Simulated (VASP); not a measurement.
Calculation: RPBE GGA, VASP's PBE PAW potentials (set 64) (plane waves; VASP).

The input files of a VASP run:

POSCAR:
```
Sn
1
    0.0000000000     3.3662320590     3.3662320590
    3.3662320590     0.0000000000     3.3662320590
    3.3662320590     3.3662320590     0.0000000000
Sn
2
Direct
  0.0000000000   0.0000000000   0.0000000000
  0.2500000000   0.2500000000   0.2500000000
```

**INCAR**
```
LMAXMIX=4   # l cut-off of mixed one-centre charges
EDIFF=1E-6
IBRION=2   # conjugate gradients
ISIF=3   # ions, shape and volume
ALGO=Normal   # blocked Davidson
GGA=RP   # RPBE
PREC=Accurate
SYSTEM=Sn
NSW=60   # most ionic steps
LWAVE=F
LCHARG=F
SIGMA=0.1
EDIFFG=-0.01   # ionic stop
LASPH=T
ENCUT=520   # plane-wave cut-off (eV)
NELM=100   # most electronic steps
LREAL=F   # projection in real space or not
ISMEAR=1
```

KPOINTS:
```
Automatic mesh
0
Gamma
9 9 9
0 0 0
```

POTCAR, in this order: Sn_d (PBE.64 set). Program: vasp_std.

### Question
What will the output report for the number of irreducible k-points (NKPTS), largest plane-wave count, number of space-group operations, FFT grid (NGX, NGY, NGZ)?

### Answer

```
Item                                          Result
--------------------------------------  ------------
number of irreducible k-points (NKPTS)            35
largest plane-wave count                        2085
number of space-group operations                  48
FFT grid (NGX, NGY, NGZ)                36 × 36 × 36
```

The compound is Sn in the diamond structure, grey tin, stable below 13 °C. This run relaxes it. Symmetry was kept, so distortions that lower it aren't found. The start is the result of an earlier pass.
